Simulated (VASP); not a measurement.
# BeFeSb: density of states with PBE

Crystal: BeFeSb.

```
CELL_PARAMETERS angstrom
3.77673 -0.04665 -0.05959
-1.92877 3.34599 0.08567
-0.13402 0.14511 8.71884
ATOMIC_POSITIONS crystal
Sb 0.36361 0.69964 0.22915
Sb 0.71068 0.33653 0.76294
Be 0.38042 0.73482 0.73968
Be 0.61590 0.30316 0.24207
Fe 0.96669 0.96456 0.99735
Fe 0.03804 0.06615 0.47866
```

The cell was built by a generator and needn't be a form met in nature.

```json
{"Program": "VASP 6.6.1", "Task": "density of states", "Functional": "PBE", "Potentials or basis": "VASP PAW PBE potentials, release 64 (Sb, Be, Fe)", "Cutoff": "520 eV", "k mesh": "6 × 5 × 2, shifted", "Occupations": "fermi-dirac, width 0.1 eV", "Spin": "no spin polarisation", "Dipole correction": "no", "k mesh for the DOS": "9 × 8 × 3", "Occupations for the DOS": "tetrahedron", "Further INCAR settings": "ALGO = Normal; EDIFF = 1e-06"}
```

```
Valence electrons inside the program's atomic spheres : Sb 2.60, 2.61; Be 1.19; Fe 6.81, 6.71
```

Levels at points of the mesh, in eV from the Fermi level:
```
           k point  band 12  band 13  band 14  band 15  band 16  band 17  band 18  band 19
(0.00, 0.00, 0.00)    -0.46    -0.42    -0.40    -0.21     0.20     0.95     1.04     1.49
(0.00, 0.50, 0.00)    -0.37    -0.10    -0.09    -0.01     0.10     0.40     0.66     1.35
```

States per cell in windows of 0.5 eV (zero at the Fermi level; states under -8 eV left out):
| from (eV) | total | Fe6_d | Fe5_d | Sb2_p | Sb1_p | Be4_p | Be3_p |
| --- | --- | --- | --- | --- | --- | --- | --- |
| -8.0 | 0.00 | 0.00 | 0.00 | 0.00 | 0.00 | 0.00 | 0.00 |
| -7.5 | 0.00 | 0.00 | 0.00 | 0.00 | 0.00 | 0.00 | 0.00 |
| -7.0 | 0.00 | 0.00 | 0.00 | 0.00 | 0.00 | 0.00 | 0.00 |
| -6.5 | 0.25 | 0.00 | 0.00 | 0.01 | 0.05 | 0.01 | 0.00 |
| -6.0 | 1.02 | 0.01 | 0.01 | 0.09 | 0.14 | 0.04 | 0.02 |
| -5.5 | 1.22 | 0.01 | 0.02 | 0.14 | 0.11 | 0.04 | 0.04 |
| -5.0 | 1.00 | 0.01 | 0.02 | 0.09 | 0.12 | 0.05 | 0.03 |
| -4.5 | 0.81 | 0.01 | 0.02 | 0.08 | 0.10 | 0.05 | 0.03 |
| -4.0 | 1.46 | 0.03 | 0.05 | 0.15 | 0.18 | 0.08 | 0.06 |
| -3.5 | 1.53 | 0.05 | 0.09 | 0.16 | 0.19 | 0.09 | 0.08 |
| -3.0 | 2.14 | 0.13 | 0.19 | 0.26 | 0.24 | 0.10 | 0.12 |
| -2.5 | 1.65 | 0.14 | 0.21 | 0.24 | 0.15 | 0.06 | 0.09 |
| -2.0 | 0.56 | 0.06 | 0.11 | 0.07 | 0.04 | 0.02 | 0.04 |
| -1.5 | 2.14 | 0.57 | 0.70 | 0.04 | 0.03 | 0.06 | 0.05 |
| -1.0 | 2.97 | 1.12 | 1.16 | 0.02 | 0.02 | 0.03 | 0.03 |
| -0.5 | 9.25 | 4.28 | 3.76 | 0.06 | 0.04 | 0.04 | 0.05 |
| 0.0 | 4.57 | 1.87 | 1.71 | 0.10 | 0.10 | 0.06 | 0.06 |
| 0.5 | 1.39 | 0.37 | 0.41 | 0.06 | 0.06 | 0.03 | 0.03 |
| 1.0 | 0.70 | 0.11 | 0.12 | 0.02 | 0.02 | 0.02 | 0.02 |
| 1.5 | 0.72 | 0.08 | 0.09 | 0.03 | 0.02 | 0.02 | 0.02 |
| 2.0 | 0.49 | 0.03 | 0.04 | 0.02 | 0.02 | 0.02 | 0.01 |
| 2.5 | 0.04 | 0.00 | 0.00 | 0.00 | 0.00 | 0.00 | 0.00 |

Wall time 4.8 min on 1 thread of Intel(R) Xeon(R) Platinum 8259CL CPU @ 2.50GHz (Skylake/Cascade Lake) (shared host), peak memory 0.4 GiB.

Caveat: the k mesh is coarse (spacing up to 0.38 Å⁻¹), so the values aren't converged. Spin-orbit coupling is left out, which matters for the levels of Sb.
